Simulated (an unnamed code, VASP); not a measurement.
# AlGaN2: VASP beside the unnamed code, part 2 of 2

Aim: how closely do two programs agree when they are given the same cell, functional and k mesh? The cell is generated by rule, not measured, and may not be a known phase. The cell is taken from a series of runs on this material, whose earlier steps may have relaxed, scaled, displaced or heated it; both programs get it as it stands.

VASP 6.6.1 and the unnamed code.

So far: Set-up; the unnamed code: relaxation of cell and atoms, PBEsol, pair 1; VASP: relaxation of cell and atoms, PBEsol, pair 1; Side by side.

## Step 5: VASP: relaxation of cell and atoms, PBEsol, pair 2

Level of this step: PBEsol; plane waves and PAW (Ga_d, N, Al); invented cell (VASP).

The relaxed volume is the usual yardstick between codes: in a stiff, nearly cubic crystal its relative difference is about their pressure difference at one cell divided by the bulk modulus. This pair takes another cell of the material, with 8 atoms against 4 for the pair before.

INCAR reads:

```
SYSTEM = AlGaN2
PREC = Accurate
ENCUT = 600
EDIFF = 1E-07
NELM = 120
ISMEAR = 0
SIGMA = 0.01
LREAL = .FALSE.
ALGO = Normal
GGA = PS
NBANDS = 34
LORBIT = 11
LWAVE = .FALSE.
LCHARG = .FALSE.
ISIF = 3
IBRION = 2
NSW = 80
EDIFFG = -0.005
LASPH = .TRUE.
GGA_COMPAT = .FALSE.
NELMIN = 4
EFERMI = MIDGAP
KPAR = 4
```

POSCAR reads:

```
AlGaN2
1.0
    3.1473730000      0.0000000000      0.0000000000
   -1.5736870000      2.7257050000      0.0000000000
    0.0000000000      0.0000000000     10.1838710000
Ga N Al
2 4 2
Direct
    0.3333335004      0.6666667890      0.9971781850
    0.6666668337      0.3333334557      0.2531646365
    0.3333335004      0.6666667890      0.1893451910
    0.6666668337      0.3333334557      0.4459095171
    0.3333335004      0.6666667890      0.6889093548
    0.6666668337      0.3333334557      0.9326864019
    0.3333335004      0.6666667890      0.5025325831
    0.6666668337      0.3333334557      0.7462740838
```

KPOINTS reads:

```
Automatic mesh
0
Gamma
9 9 3
0 0 0
```

PAW data sets: Ga_d, N and Al (PBE family, release 64).

Launch:

```sh
$ mpirun -np 4 vasp_std
```

Numbers of over 12 decimals in the logs are rounded to 6 here.

What it wrote:

```text
[banner, memory and clock lines left out]
running    4 mpi-ranks, on    1 nodes
[...]
[... a notice as in an earlier step ...]

 LDA part: xc-table for (Slater+PW92), standard interpolation
 POSCAR, INCAR and KPOINTS ok, starting setup
[...]
entering main loop
       N       E                     dE             d eps       ncg     rms          rms(c)
DAV:   1     0.515987270968E+03    0.51599E+03   -0.26416E+04  2290   0.253E+03
DAV:   2     0.266808497097E+02   -0.48931E+03   -0.46001E+03  2316   0.607E+02
DAV:   3    -0.601318690399E+02   -0.86813E+02   -0.85306E+02  2410   0.190E+02
DAV:   4    -0.655877052403E+02   -0.54558E+01   -0.54178E+01  2948   0.511E+01
[...]
DAV:  14    -0.575362641288E+02    0.30177E-06   -0.96271E-06  3046   0.247E-02    0.697E-03
DAV:  15    -0.575362637802E+02    0.34855E-06   -0.31822E-06  3196   0.225E-02    0.389E-03
DAV:  16    -0.575362637860E+02   -0.57707E-08   -0.71618E-07  2364   0.647E-03
   1 F= -.57536264E+02 E0= -.57536264E+02  d E =-.575363E+02
[... from here on, the cycles between the ionic steps are left out ...]
   2 F= -.57536280E+02 E0= -.57536280E+02  d E =-.164863E-04
   3 F= -.57536377E+02 E0= -.57536377E+02  d E =-.113508E-03
   4 F= -.57536377E+02 E0= -.57536377E+02  d E =-.113379E-03
   5 F= -.57536382E+02 E0= -.57536382E+02  d E =-.470863E-05
 trial-energy change:   -0.000005  1 .order   -0.000005   -0.000006   -0.000003
 step:   1.8867(harm=  1.8867)  dis= 0.00052  next Energy=   -57.536383 (dE=-0.633E-05)
 reached required accuracy - stopping structural energy minimisation
```

Hardware: 4 MPI ranks of AMD EPYC 9R45 (Zen 5), shared host.

Parts of OUTCAR (step 5):

```text
  Total        0.0007255      0.0007255     -0.0012497     -0.0000000      0.0000000      0.0000000
  in kB        0.0133232      0.0133232     -0.0229487     -0.0000000      0.0000000      0.0000000
  external PRESSURE =       0.0012325 kB  Pullay stress =       0.0000000 kB

 POSITION                                       TOTAL-FORCE (eV/Angst)
 -----------------------------------------------------------------------------------
      0.00000      1.81627     10.15099         0.000000     -0.000000      0.001123
      1.57294      0.90814      2.57676         0.000000     -0.000000     -0.002662
      0.00000      1.81627      1.92757         0.000000      0.000000      0.000687
      1.57294      0.90814      4.53869        -0.000000     -0.000000     -0.003678
      0.00000      1.81627      7.01295         0.000000      0.000000     -0.000762
      1.57294      0.90814      9.49513        -0.000000     -0.000000      0.003765
      0.00000      1.81627      5.11547         0.000000      0.000000     -0.001566
      1.57294      0.90814      7.59697         0.000000      0.000000      0.003093
 -----------------------------------------------------------------------------------
    total drift:                               -0.000971     -0.000971      0.000092

  FREE ENERGIE OF THE ION-ELECTRON SYSTEM (eV)
  ---------------------------------------------------
  free  energy   TOTEN  =       -57.5363818733 eV

  energy  without entropy=      -57.5363818733  energy(sigma->0) =      -57.53638187

[... 1 part as in an earlier step ...]

[... 3 further parts left out ...]
[key lines of the parts left out:]
E-fermi :   7.1558
```

## Step 6: unnamed code: relaxation of cell and atoms, PBEsol, pair 2

The same cell, functional and mesh now go to the unnamed code, which takes its cutoff from its data sets.

The cell is taken from a series of runs on this material, whose earlier steps may have relaxed, scaled, displaced or heated it; both programs get it as it stands.

input.yaml reads:

```yaml
crystal:
  lattice:
    - [3.1473733855, 0.0, 0.0]
    - [-1.5736866928, 2.7257053071, 0.0]
    - [0.0, 0.0, 10.1838710587]
  atoms:
    - { symbol: Ga, position: [0.3333333333, 0.6666666667, -0.0028217786] }
    - { symbol: "N", position: [0.3333333333, 0.6666666667, 0.1893451668] }
    - { symbol: Ga, position: [0.6666666667, 0.3333333333, 0.2531645973] }
    - { symbol: "N", position: [0.6666666667, 0.3333333333, 0.4459095344] }
    - { symbol: Al, position: [0.3333333333, 0.6666666667, 0.5025326008] }
    - { symbol: "N", position: [0.3333333333, 0.6666666667, 0.6889093936] }
    - { symbol: Al, position: [0.6666666667, 0.3333333333, 0.7462741048] }
    - { symbol: "N", position: [0.6666666667, 0.3333333333, 0.9326863809] }
kpoints:
  mp_grid: { grid: [9, 9, 3] }
hamiltonian:
  xc: pbesol
  pseudopotentials: { kind: paw, paw: { folder: soft_1 }, xc_functional: pbe }
scf:
  occupations: { method: fixed }
output:
  forces: true
  stress: true
  eigenvalues: true
relax:
  adjacent_minimum: "off"
  f_tol: 0.001
  max_steps: 60
  cell: { stress_tol: 0.01 }
```

Launch:

```sh
$ dft run input.yaml --threads 8 --pin off --max-ram 20480MiB --backend cpu --events-out ev --progress --plain --runs-dir out
```

What it wrote:

```text
[...]
Crystal: 8 atoms, lattice volume = 87.366 Å³
Basis set: ecut = 420 eV, 1679 PW (Γ), exchange–correlation on 48×48×144 points (8 copies of the dense FFT grid, shifted against one another)
Bands: 34, of which v1, the nominal top of the filled ones, is band 26 counted from 1 (25 counted from 0)
Symmetry: 6 space group operations
[...]
k-points: 31 of 243 (time reversal used)
[...]
- { symbol: N, position: [0.333333, 0.666667, 0.1893451668] }
    - { symbol: Ga, position: [0.666667, 0.333333, 0.2531645973] }
    - { symbol: N, position: [0.666667, 0.333333, 0.4459095344] }
    - { symbol: Al, position: [0.333333, 0.666667, 0.5025326008] }
    - { symbol: N, position: [0.333333, 0.666667, 0.6889093936] }
    - { symbol: Al, position: [0.666667, 0.333333, 0.7462741048] }
    - { symbol: N, position: [0.666667, 0.333333, 0.9326863809] }
[key lines of the parts left out:]
SCF converged after 7 iterations
Free energy (F): -10057.575576 eV
Fermi energy:    8.520902 eV
P = ⅓ Tr σ = -0.0010 GPa (-0.010 kbar)
```

The job ended after 4 s (8 threads of Arm Neoverse V1, shared host; peak memory 0.49 GiB).

## Step 7: Differences

Compared:

```csv
quantity,unnamed code,VASP,difference
volume (Å³),87.37,87.25,+0.14 %
"edge a after relaxation, in the typed setting (Å)",3.147,3.146,+0.05 %
"edge c after relaxation, in the typed setting (Å)",10.184,10.180,+0.04 %
```

## Step 8: unnamed code: relaxation of cell and atoms, PBEsol, pair 3

The relaxed volume is the usual yardstick between codes: in a stiff, nearly cubic crystal its relative difference is about their pressure difference at one cell divided by the bulk modulus. This pair takes another cell of the material, with 4 atoms against 8 for the pair before.

The cell is taken from a series of runs on this material, whose earlier steps may have relaxed, scaled, displaced or heated it; both programs get it as it stands.

input.yaml, the sections that differ from step 6:

```yaml
crystal:
  lattice:
    - [3.15, 0.0, 0.0]
    - [-1.575, 2.72798, 0.0]
    - [0.0, 0.0, 5.085]
  atoms:
    - { symbol: Ga, position: [0.333333, 0.666667, 0.0] }
    - { symbol: "N", position: [0.333333, 0.666667, 0.378] }
    - { symbol: Al, position: [0.666667, 0.333333, 0.5] }
    - { symbol: "N", position: [0.666667, 0.333333, 0.878] }
kpoints:
  mp_grid: { grid: [9, 9, 6] }
scf:
  occupations: { method: gaussian, width: 0.02 }
relax:
  adjacent_minimum: "off"
  f_tol: 0.004
  max_steps: 80
  cell: { stress_tol: 0.04 }
# hamiltonian, output: as in step 6
```

What it wrote:

```text
[...]
cell:  # Å, volume = 43.6985 Å³
    - [3.146724, -1.2121820309928722e-19, 1.2805423024009754e-19]
    - [-1.573362, 2.725143, 0]
    - [2.0671611536098703e-19, 0, 5.095873]
  atoms:
    - { symbol: Ga, position: [0.333333, 0.666667, 0.000841378] }
    - { symbol: N, position: [0.333333, 0.666667, 0.385590] }
    - { symbol: Al, position: [0.666667, 0.333333, 0.498553] }
    - { symbol: N, position: [0.666667, 0.333333, 0.871015] }
[key lines of the parts left out:]
SCF converged after 9 iterations
Free energy (F): -5028.782184 eV
Fermi energy:    9.814610 eV
P = ⅓ Tr σ = 0.0072 GPa (0.072 kbar)
```

Run time: 8.9 s. Hardware: 8 threads of Arm Neoverse V1, shared host; peak memory 0.49 GiB.

## Step 9: VASP: relaxation of cell and atoms, PBEsol, pair 3

The same cell, functional, mesh and smearing now go to VASP, with its own data sets.

Changes to INCAR since step 5:

```diff
@@ -6,3 +6,3 @@
 ISMEAR = 0
-SIGMA = 0.01
+SIGMA = 0.02
 LREAL = .FALSE.
@@ -10,3 +10,3 @@
 GGA = PS
-NBANDS = 34
+NBANDS = 19
 LORBIT = 11
```

POSCAR reads:

```
AlGaN2
1.0
    3.1500000000      0.0000000000      0.0000000000
   -1.5750000000      2.7279800000      0.0000000000
    0.0000000000      0.0000000000      5.0850000000
Ga N Al
1 2 1
Direct
    0.3333332722      0.6666665445      0.0000000000
    0.3333332722      0.6666665445      0.3780000000
    0.6666666055      0.3333332112      0.8780000000
    0.6666666055      0.3333332112      0.5000000000
```

KPOINTS reads:

```
Automatic mesh
0
Gamma
9 9 6
0 0 0
```

Launch:

```sh
$ mpirun -np 4 vasp_std
```

What it wrote:

```text
[banner, memory and clock lines left out]
running    4 mpi-ranks, on    1 nodes
[...]
[... a notice as in an earlier step ...]

 LDA part: xc-table for (Slater+PW92), standard interpolation
 POSCAR, INCAR and KPOINTS ok, starting setup
[...]
entering main loop
       N       E                     dE             d eps       ncg     rms          rms(c)
DAV:   1     0.208291775773E+03    0.20829E+03   -0.14152E+04  2411   0.228E+03
DAV:   2    -0.789807602275E+01   -0.21619E+03   -0.20496E+03  2693   0.477E+02
DAV:   3    -0.320004864123E+02   -0.24102E+02   -0.23813E+02  2708   0.133E+02
DAV:   4    -0.328045551395E+02   -0.80407E+00   -0.80182E+00  3274   0.250E+01
[...]
DAV:  13    -0.287279694982E+02   -0.67222E-06   -0.43696E-06  2867   0.230E-02    0.104E-02
DAV:  14    -0.287279691273E+02    0.37088E-06   -0.23099E-06  3378   0.197E-02    0.312E-03
DAV:  15    -0.287279690998E+02    0.27587E-07   -0.33717E-07  2650   0.600E-03
   1 F= -.28727969E+02 E0= -.28727969E+02  d E =-.287280E+02
[... from here on, the cycles between the ionic steps are left out ...]
   2 F= -.28760652E+02 E0= -.28760652E+02  d E =-.326833E-01
   3 F= -.28762087E+02 E0= -.28762087E+02  d E =-.341180E-01
   4 F= -.28762240E+02 E0= -.28762240E+02  d E =-.152655E-03
   5 F= -.28762331E+02 E0= -.28762331E+02  d E =-.243527E-03
   6 F= -.28762331E+02 E0= -.28762331E+02  d E =-.243628E-03
   7 F= -.28762342E+02 E0= -.28762342E+02  d E =-.115230E-04
   8 F= -.28762342E+02 E0= -.28762342E+02  d E =-.115352E-04
   9 F= -.28762344E+02 E0= -.28762344E+02  d E =-.213957E-05
 trial-energy change:   -0.000002  1 .order   -0.000002   -0.000003   -0.000001
 step:   1.2568(harm=  1.2568)  dis= 0.00035  next Energy=   -28.762345 (dE=-0.240E-05)
 reached required accuracy - stopping structural energy minimisation
```

Hardware: 4 MPI ranks of AMD EPYC 9R45 (Zen 5), shared host.

OUTCAR, selected parts (step 9):

```text
  Total       -0.0038467     -0.0038467      0.0007031      0.0000000      0.0000000      0.0000000
  in kB       -0.1412189     -0.1412189      0.0258127      0.0000000      0.0000000      0.0000000
  external PRESSURE =      -0.0855417 kB  Pullay stress =       0.0000000 kB

 POSITION                                       TOTAL-FORCE (eV/Angst)
 -----------------------------------------------------------------------------------
     -0.00000      1.81593      0.00422         0.000000     -0.000000     -0.000389
     -0.00000      1.81593      1.96372        -0.000000      0.000000      0.000100
      1.57264      0.90796      4.43750        -0.000000     -0.000000     -0.001472
      1.57264      0.90796      2.53957         0.000000     -0.000000      0.001762
 -----------------------------------------------------------------------------------
    total drift:                               -0.000000      0.000485     -0.000014

  FREE ENERGIE OF THE ION-ELECTRON SYSTEM (eV)
  ---------------------------------------------------
  free  energy   TOTEN  =       -28.7623443573 eV

  energy  without entropy=      -28.7623443573  energy(sigma->0) =      -28.76234436

[... 2 parts as in an earlier step ...]

[... 2 further parts left out ...]
[key lines of the parts left out:]
E-fermi :   7.0948
```

## Step 10: Side by side

The two programs side by side:

```csv
quantity,unnamed code,VASP,difference
volume (Å³),43.70,43.64,+0.13 %
"edge a after relaxation, in the typed setting (Å)",3.147,3.145,+0.04 %
"edge c after relaxation, in the typed setting (Å)",5.096,5.094,+0.04 %
```

## Step 11: What came out

| Item | Value |
| --- | --- |
| difference in volume (relaxation of cell and atoms, PBEsol, pair 1) | 0.15 % |
| difference in volume (relaxation of cell and atoms, PBEsol, pair 2) | 0.14 % |
| difference in volume (relaxation of cell and atoms, PBEsol, pair 3) | 0.13 % |

What this shows: The difference in volume is 0.15 % (relaxation of cell and atoms, PBEsol, pair 1), within the 1.2 % picked in this series as the mark of a large difference, as far as the stopping tolerances let one tell. 5 further pairs of this series are not shown here. How closely two codes agree says nothing of how well the functional describes the real material.

[Lines on the potential files, build, host, timing and source positions are cut from VASP's logs without a mark.]

[Logs are printed without paths, hosts, clocks, repeated set-up lines and the standing remarks that a program may print on its own settings, such as how far it seeks lower states.]

[Hosts, paths, dates, database ids (printed as entryN), source tags and the programs' standing remarks are cut or masked in the printed files.]

[VASP runs that did not converge can be left out without a line of their own.]
